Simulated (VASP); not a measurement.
CdHgBr3: relaxation of cell and atoms with PBE

The system is CdHgBr3.

```
Cd Hg Br
1.0
     4.99505    0.00000    0.00000
     0.00000    4.99505    0.00000
     0.00000    0.00000    4.99505
Cd Hg Br
1 1 3
Cartesian
  2.4975 2.4975 2.4975
  0.0000 0.0000 0.0000
  2.4975 0.0000 0.0000
  0.0000 0.0000 2.4975
  0.0000 2.4975 0.0000
```

The cell was built by a generator and needn't be a form met in nature.

The cell isn't the ideal one: species swapped into the PrAlO3 type (Pm-3m, No. 221).

```
Program                : VASP 6.6.1
Task                   : relaxation of cell and atoms
Functional             : PBE
Potentials or basis    : VASP PAW PBE potentials, release 64 (Cd, Hg, Br)
Cutoff                 : 600 eV
k mesh                 : 4 × 4 × 4
Occupations            : gaussian, width 0.1 eV
Spin                   : no spin polarisation
Dipole correction      : no
Further INCAR settings : ALGO = Normal; EDIFF = 1e-07; IBRION = 2; EDIFFG = -0.04; NSW = 90; ISIF = 3
```

* Relaxed volume: 34.20 Å³/atom
* Relaxed cell: a = 5.550 Å, b = 5.550 Å, c = 5.550 Å, α = 90.00°, β = 90.00°, γ = 90.00°
* Space group after relaxing (to 0.05 Å): Pm-3m (No. 221)
* Energy gained by relaxing: 353.4 meV/atom
* Ionic steps: 4
* Pressure after relaxing: 0.0 GPa
* Band gap on the k mesh: none (metal or under the smearing width)

The path:
| step | energy change (eV) | largest force (eV/Å) | pressure (GPa) | volume (Å³) |
| --- | --- | --- | --- | --- |
| 1 | 0.0000 | 0.0000 | 16.93 | 124.63 |
| 2 | -1.7434 | 0.0000 | -0.96 | 178.44 |
| 3 | -1.7656 | 0.0000 | 0.27 | 169.08 |
| 4 | -1.7670 | 0.0000 | -0.02 | 171.00 |

Final structure:
```
Cd Hg Br
1.0
     5.55045    0.00000    0.00000
     0.00000    5.55045    0.00000
     0.00000    0.00000    5.55045
Cd Hg Br
1 1 3
Direct
  0.50000 0.50000 0.50000
  0.00000 0.00000 0.00000
  0.50000 0.00000 0.00000
  0.00000 0.00000 0.50000
  0.00000 0.50000 0.00000
```

Levels at points of the mesh, in eV from the Fermi level:
| k point | band 19 | band 20 | band 21 | band 22 | band 23 | band 24 | band 25 | band 26 | band 27 |
| --- | --- | --- | --- | --- | --- | --- | --- | --- | --- |
| (0.00, 0.00, 0.00) | -1.35 | -1.35 | -1.26 | -1.26 | -1.26 | -0.97 | 5.82 | 5.82 | 5.82 |
| (0.50, 0.00, 0.00) | -1.49 | -1.48 | -1.25 | -1.25 | 0.28 | 2.24 | 3.60 | 5.12 | 5.12 |
| (0.50, 0.50, 0.00) | -1.41 | -1.41 | -0.74 | -0.06 | 0.20 | 3.68 | 4.48 | 4.62 | 4.62 |
| (0.50, 0.50, 0.50) | -0.73 | -0.73 | -0.73 | -0.05 | -0.05 | 4.88 | 4.88 | 4.88 | 5.02 |

It took 3.2 min on 1 thread of Intel(R) Xeon(R) Platinum 8488C (Sapphire Rapids) (shared host), peak memory 0.27 GiB.

Caveat: the volume moved by over 15 % at a fixed basis, so the end points are rough; an odd number of electrons without spin polarisation forces a metal; a magnetic or distorted state may lie lower. Spin-orbit coupling is left out, which matters for the levels of Hg.
